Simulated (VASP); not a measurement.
Level of theory: PBEsol GGA, VASP's PBE PAW potentials (set 64) (plane waves; VASP).

Input for VASP

**INCAR**
```
LORBIT = 10
ISIF = 3
LREAL = .FALSE.   ! projection in real space or not
PREC = Accurate
SIGMA = 0.1   ! width (eV)
LASPH = .TRUE.   ! aspherical one-centre terms
EDIFF = 1E-6   ! SCF stop (eV)
IBRION = 2   ! conjugate gradients
SYSTEM = MnAs
EDIFFG = -0.02   ! ionic stop
ISPIN = 2   ! spin-polarised
NELM = 100
ENCUT = 400
LWAVE = .FALSE.
MAGMOM = 2*4.0 2*0.0
ISMEAR = 1   ! Methfessel-Paxton
LCHARG = .FALSE.
ALGO = Normal
LMAXMIX = 4
NSW = 60   ! most ionic steps
GGA = PS   ! PBEsol
```

File POSCAR:
```
MnAs
1
    3.5610758686    -0.0000000000     0.0000000000
   -1.7805379343     3.0839819328    -0.0000000000
    0.0000000000    -0.0000000000     5.3968341933
Mn As
2 2
Direct
  0.0000000000   0.0000000000   0.0000000000
  0.0000000000   0.0000000000   0.5000000000
  0.3333330000   0.6666670000   0.2500000000
  0.6666670000   0.3333330000   0.7500000000
```

File KPOINTS:
```
Regular mesh
0
gamma
 9 9 5
0 0 0
```

POTCAR, in this order: Mn_pv As (PBE.64 set). Program: vasp_std.

Output

**OSZICAR**
```
       N       E                     dE             d eps       ncg     rms          rms(c)
DAV:   1     0.306266714163E+03    0.30627E+03   -0.17541E+04  4112   0.129E+03
DAV:   2    -0.145479420210E+02   -0.32081E+03   -0.30756E+03  3766   0.384E+02
DAV:   3    -0.325830489766E+02   -0.18035E+02   -0.17536E+02  4354   0.985E+01
DAV:   4    -0.329403796911E+02   -0.35733E+00   -0.35625E+00  4076   0.134E+01
DAV:   5    -0.329448349901E+02   -0.44553E-02   -0.44544E-02  4256   0.172E+00    0.217E+01
DAV:   6    -0.332116590977E+02   -0.26682E+00   -0.32433E+01  3932   0.611E+01    0.185E+01
DAV:   7    -0.305646436561E+02    0.26470E+01   -0.14171E+01  3898   0.426E+01    0.583E+00
DAV:   8    -0.305378987716E+02    0.26745E-01   -0.86676E-01  4008   0.582E+00    0.241E+00
DAV:   9    -0.305207677453E+02    0.17131E-01   -0.84192E-02  4016   0.274E+00    0.876E-01
DAV:  10    -0.305205312142E+02    0.23653E-03   -0.76986E-03  4038   0.769E-01    0.374E-01
DAV:  11    -0.305210181602E+02   -0.48695E-03   -0.94246E-04  4138   0.232E-01    0.152E-01
DAV:  12    -0.305210404231E+02   -0.22263E-04   -0.27812E-04  3964   0.131E-01    0.673E-02
DAV:  13    -0.305210478643E+02   -0.74413E-05   -0.49736E-05  4036   0.518E-02    0.292E-02
DAV:  14    -0.305210454665E+02    0.23978E-05   -0.59796E-06  4022   0.251E-02    0.109E-02
DAV:  15    -0.305210445580E+02    0.90857E-06   -0.14108E-06  2158   0.102E-02
   1 F= -.30521045E+02 E0= -.30520649E+02  d E =-.305210E+02  mag=     4.9030
       N       E                     dE             d eps       ncg     rms          rms(c)
DAV:   1    -0.306748357837E+02   -0.15379E+00   -0.19376E+00  3926   0.161E+01    0.381E+00
DAV:   2    -0.306873340629E+02   -0.12498E-01   -0.15204E+00  3936   0.145E+01    0.414E+00
DAV:   3    -0.305295479702E+02    0.15779E+00   -0.41384E-01  3898   0.782E+00    0.674E-01
DAV:   4    -0.305271379918E+02    0.24100E-02   -0.22668E-02  3850   0.680E-01    0.411E-01
DAV:   5    -0.305256136269E+02    0.15244E-02   -0.53090E-03  4116   0.726E-01    0.126E-01
DAV:   6    -0.305256072447E+02    0.63822E-05   -0.22732E-04  3886   0.139E-01    0.560E-02
DAV:   7    -0.305255960499E+02    0.11195E-04   -0.19455E-05  4168   0.338E-02    0.207E-02
DAV:   8    -0.305255964554E+02   -0.40554E-06   -0.16040E-06  3164   0.986E-03
   2 F= -.30525596E+02 E0= -.30526170E+02  d E =-.455190E-02  mag=     4.7321
       N       E                     dE             d eps       ncg     rms          rms(c)
DAV:   1    -0.305257325593E+02   -0.13651E-03   -0.16818E-03  3928   0.477E-01    0.109E-01
DAV:   2    -0.305257576304E+02   -0.25071E-04   -0.13342E-03  3940   0.432E-01    0.124E-01
DAV:   3    -0.305256120325E+02    0.14560E-03   -0.35338E-04  3908   0.227E-01    0.172E-02
DAV:   4    -0.305256092514E+02    0.27811E-05   -0.18072E-05  3890   0.201E-02    0.117E-02
DAV:   5    -0.305256077510E+02    0.15004E-05   -0.42832E-06  3356   0.200E-02    0.322E-03
DAV:   6    -0.305256077764E+02   -0.25343E-07   -0.15215E-07  1938   0.306E-03
   3 F= -.30525608E+02 E0= -.30526200E+02  d E =-.456322E-02  mag=     4.7288
       N       E                     dE             d eps       ncg     rms          rms(c)
DAV:   1    -0.305359169221E+02   -0.10309E-01   -0.24461E-01  3878   0.385E+00    0.775E-01
DAV:   2    -0.305303639220E+02    0.55530E-02   -0.25287E-02  4108   0.179E+00    0.574E-01
DAV:   3    -0.305278585821E+02    0.25053E-02   -0.99169E-03  3932   0.120E+00    0.283E-01
DAV:   4    -0.305270500556E+02    0.80853E-03   -0.17689E-03  4194   0.325E-01    0.918E-02
DAV:   5    -0.305270394252E+02    0.10630E-04   -0.14284E-04  3928   0.942E-02    0.372E-02
DAV:   6    -0.305270367780E+02    0.26471E-05   -0.15677E-05  4078   0.332E-02    0.163E-02
DAV:   7    -0.305270386527E+02   -0.18746E-05   -0.20308E-06  3126   0.114E-02    0.684E-03
DAV:   8    -0.305270392508E+02   -0.59814E-06   -0.24720E-07  1908   0.509E-03
   4 F= -.30527039E+02 E0= -.30527706E+02  d E =-.143147E-02  mag=     4.7414
       N       E                     dE             d eps       ncg     rms          rms(c)
DAV:   1    -0.305399842673E+02   -0.12946E-01   -0.34158E-01  3876   0.453E+00    0.902E-01
DAV:   2    -0.305322003229E+02    0.77839E-02   -0.34593E-02  4114   0.209E+00    0.655E-01
DAV:   3    -0.305287941610E+02    0.34062E-02   -0.13392E-02  3942   0.140E+00    0.333E-01
DAV:   4    -0.305276521677E+02    0.11420E-02   -0.24283E-03  4208   0.381E-01    0.104E-01
DAV:   5    -0.305276331942E+02    0.18974E-04   -0.20147E-04  3904   0.113E-01    0.371E-02
DAV:   6    -0.305276275589E+02    0.56353E-05   -0.19384E-05  4144   0.371E-02    0.167E-02
DAV:   7    -0.305276295168E+02   -0.19579E-05   -0.24142E-06  3200   0.121E-02    0.699E-03
DAV:   8    -0.305276303237E+02   -0.80691E-06   -0.30740E-07  1910   0.553E-03
   5 F= -.30527630E+02 E0= -.30528373E+02  d E =-.202255E-02  mag=     4.7614
       N       E                     dE             d eps       ncg     rms          rms(c)
DAV:   1    -0.305550470489E+02   -0.27418E-01   -0.31128E-01  3880   0.675E+00    0.162E+00
DAV:   2    -0.305615304964E+02   -0.64834E-02   -0.30838E-01  3928   0.649E+00    0.185E+00
DAV:   3    -0.305281636626E+02    0.33367E-01   -0.78651E-02  3890   0.337E+00    0.227E-01
DAV:   4    -0.305278154086E+02    0.34825E-03   -0.35316E-03  3856   0.332E-01    0.162E-01
DAV:   5    -0.305275596322E+02    0.25578E-03   -0.11220E-03  4094   0.268E-01    0.470E-02
DAV:   6    -0.305275535926E+02    0.60396E-05   -0.39468E-05  3950   0.386E-02    0.265E-02
DAV:   7    -0.305275552344E+02   -0.16418E-05   -0.10672E-05  3904   0.214E-02    0.102E-02
DAV:   8    -0.305275566807E+02   -0.14464E-05   -0.69135E-07  2296   0.509E-03    0.293E-03
DAV:   9    -0.305275572480E+02   -0.56726E-06   -0.92497E-08  1904   0.250E-03
   6 F= -.30527557E+02 E0= -.30528234E+02  d E =0.730757E-04  mag=     4.7956
       N       E                     dE             d eps       ncg     rms          rms(c)
DAV:   1    -0.305358713140E+02   -0.83146E-02   -0.93417E-02  3886   0.368E+00    0.868E-01
DAV:   2    -0.305370388876E+02   -0.11676E-02   -0.85042E-02  3928   0.341E+00    0.979E-01
DAV:   3    -0.305279760760E+02    0.90628E-02   -0.22836E-02  3892   0.183E+00    0.134E-01
DAV:   4    -0.305278673248E+02    0.10875E-03   -0.94143E-04  3820   0.142E-01    0.854E-02
DAV:   5    -0.305277905832E+02    0.76742E-04   -0.25398E-04  4158   0.151E-01    0.218E-02
DAV:   6    -0.305277908404E+02   -0.25719E-06   -0.98397E-06  3854   0.268E-02
   7 F= -.30527791E+02 E0= -.30528517E+02  d E =-.160517E-03  mag=     4.7771
```

File OUTCAR:
```
------------------------ aborting loop because EDIFF is reached ----------------------------------------
  FORCE on cell =-STRESS in cart. coord.  units (eV):
  Direction    XX          YY          ZZ          XY          YZ          ZX
  --------------------------------------------------------------------------------------
  Total       -0.0020562     -0.0020562      0.0171571     -0.0000000      0.0000000     -0.0000000
  in kB       -0.0561472     -0.0561472      0.4684868     -0.0000000      0.0000000     -0.0000000
  external PRESSURE =       0.1187308 kB  Pullay stress =       0.0000000 kB
  volume of cell :       58.68
      direct lattice vectors                 reciprocal lattice vectors
     3.573515878  0.000000000  0.000000000     0.279836451  0.161563663 -0.000000000
    -1.786757939  3.094755294  0.000000000    -0.000000000  0.323127325  0.000000000
     0.000000000 -0.000000000  5.305600785    -0.000000000 -0.000000000  0.188480069
 POSITION                                       TOTAL-FORCE (eV/Angst)
 -----------------------------------------------------------------------------------
     -0.00000      0.00000      0.00000         0.000000     -0.000000     -0.000000
      0.00000     -0.00000      2.65280         0.000000      0.000000     -0.000000
     -0.00000      2.06317      1.32640        -0.000000      0.000000      0.000000
      1.78676      1.03158      3.97920         0.000000     -0.000000     -0.000000
 -----------------------------------------------------------------------------------
    total drift:                                0.000000     -0.000000      0.000000
  FREE ENERGIE OF THE ION-ELECTRON SYSTEM (eV)
  ---------------------------------------------------
  free  energy   TOTEN  =       -30.5277908404 eV

  energy  without entropy=      -30.5299693720  energy(sigma->0) =      -30.52851702

 total charge

# of ion       s       p       d       tot
------------------------------------------
    1        0.316   6.313   5.202  11.830
    2        0.316   6.313   5.202  11.830
    3        1.210   1.565   0.081   2.855
    4        1.210   1.565   0.081   2.855
--------------------------------------------------
tot          3.051  15.754  10.566  29.371

 magnetization (x)

# of ion       s       p       d       tot
------------------------------------------
    1        0.026   0.024   2.378   2.428
    2        0.026   0.024   2.378   2.428
    3       -0.004  -0.090   0.007  -0.087
    4       -0.004  -0.090   0.007  -0.087
--------------------------------------------------
tot          0.043  -0.131   4.769   4.682

 reached required accuracy - stopping structural energy minimisation
```
(Selected blocks of OUTCAR.)

CONTCAR:
```
MnAs
   1.00000000000000
     3.5735158776033149    0.0000000000000000    0.0000000000000000
    -1.7867579388016575    3.0947552941863941    0.0000000000000000
     0.0000000000000000   -0.0000000000000000    5.3056007850580036
  Mn              As
     2     2
Direct
     0.0000000000000000    0.0000000000000000    0.0000000000000000
     0.0000000000000000    0.0000000000000000    0.5000000000000000
     0.3333330000000032    0.6666669999999968    0.2500000000000000
     0.6666669999999968    0.3333330000000032    0.7500000000000000
```

The moments were started parallel, and other spin orders were not tried in this run. It ends in a state of low moment (about 2.4 μB per Mn), with both moment and volume well below those measured for ferromagnetic MnAs. A state of higher moment at a larger volume was not looked for here.

The structure was generated: MnAs was put into the NiAs type (P6_3/mmc), the structure of its known ferromagnetic phase. This run relaxes it. Symmetry was kept, so distortions that lower it aren't found. The start is the result of an earlier pass.
